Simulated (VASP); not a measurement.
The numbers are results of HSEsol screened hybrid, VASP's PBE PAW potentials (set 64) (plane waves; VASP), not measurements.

The input files of a VASP run:

### KPOINTS
```
Automatic mesh
0
Gamma
6 6 6
0 0 0
```

INCAR:
```
SYSTEM = MgS
PREC = Accurate
ENCUT = 520
EDIFF = 1E-6
NELM = 60
ALGO = Normal
LREAL = .FALSE.
LASPH = .TRUE.
ISMEAR = 0
SIGMA = 0.05
GGA = PS
HFSCREEN = 0.2
AEXX = 0.25
LHFCALC = .TRUE.
PRECFOCK = Fast
ISYM = 3
LWAVE = .FALSE.
LCHARG = .FALSE.
ISIF = 2
```

### POSCAR
```
MgS
1
    0.0000000000     2.5305673843     2.5305673843
    2.5305673843     0.0000000000     2.5305673843
    2.5305673843     2.5305673843     0.0000000000
Mg S
1 1
Direct
  0.0000000000   0.0000000000   0.0000000000
  0.5000000000   0.5000000000   0.5000000000
```

POTCAR, in this order: Mg S (PBE.64 set). Program: vasp_std. Read from the step before: WAVECAR.

Output

### OSZICAR
```
       N       E                     dE             d eps       ncg     rms          rms(c)
DAV:   1    -0.102792259702E+02   -0.10279E+02   -0.18993E-01   264   0.288E+00    0.362E-01
DAV:   2    -0.102799752888E+02   -0.74932E-03   -0.27534E-03   320   0.427E-01    0.214E-01
DAV:   3    -0.102798045126E+02    0.17078E-03   -0.38322E-04   296   0.123E-01    0.837E-02
DAV:   4    -0.102797683361E+02    0.36177E-04   -0.66441E-05   312   0.557E-02    0.351E-02
DAV:   5    -0.102797538913E+02    0.14445E-04   -0.68430E-06   312   0.213E-02    0.248E-02
DAV:   6    -0.102797479015E+02    0.59898E-05   -0.18802E-06   288   0.106E-02    0.178E-02
DAV:   7    -0.102797456118E+02    0.22897E-05   -0.78426E-07   168   0.659E-03    0.122E-02
DAV:   8    -0.102797446981E+02    0.91365E-06   -0.31126E-07   128   0.448E-03
   1 F= -.10279745E+02 E0= -.10279745E+02  d E =-.307800E-16
```

File OUTCAR:
```
------------------------ aborting loop because EDIFF is reached ----------------------------------------
  FORCE on cell =-STRESS in cart. coord.  units (eV):
  Direction    XX          YY          ZZ          XY          YZ          ZX
  --------------------------------------------------------------------------------------
  Total        1.0974996      1.0974996      1.0974996     -0.0000000     -0.0000000     -0.0000000
  in kB       54.2539342     54.2539342     54.2539342     -0.0000000     -0.0000000     -0.0000000
  external PRESSURE =      54.2539342 kB  Pullay stress =       0.0000000 kB
  volume of cell :       32.41
      direct lattice vectors                 reciprocal lattice vectors
     0.000000000  2.530567384  2.530567384    -0.197584148  0.197584148  0.197584148
     2.530567384  0.000000000  2.530567384     0.197584148 -0.197584148  0.197584148
     2.530567384  2.530567384  0.000000000     0.197584148  0.197584148 -0.197584148
 POSITION                                       TOTAL-FORCE (eV/Angst)
 -----------------------------------------------------------------------------------
      0.00000      0.00000      0.00000         0.000000      0.000000      0.000000
      2.53057      2.53057      2.53057        -0.000000     -0.000000      0.000000
 -----------------------------------------------------------------------------------
    total drift:                               -0.000000     -0.000000     -0.000000
  FREE ENERGIE OF THE ION-ELECTRON SYSTEM (eV)
  ---------------------------------------------------
  free  energy   TOTEN  =       -10.2797446981 eV

  energy  without entropy=      -10.2797446981  energy(sigma->0) =      -10.27974470

  exchange ACFDT corr.  =         0.00000000  see jH, gK, PRB 81, 115126
```
(Selected blocks of OUTCAR.)

The compound is MgS in the rock salt structure. This cell is one point of a volume scan, at 0.91 of the reference volume. The cell's shape comes from a PBE relaxation.
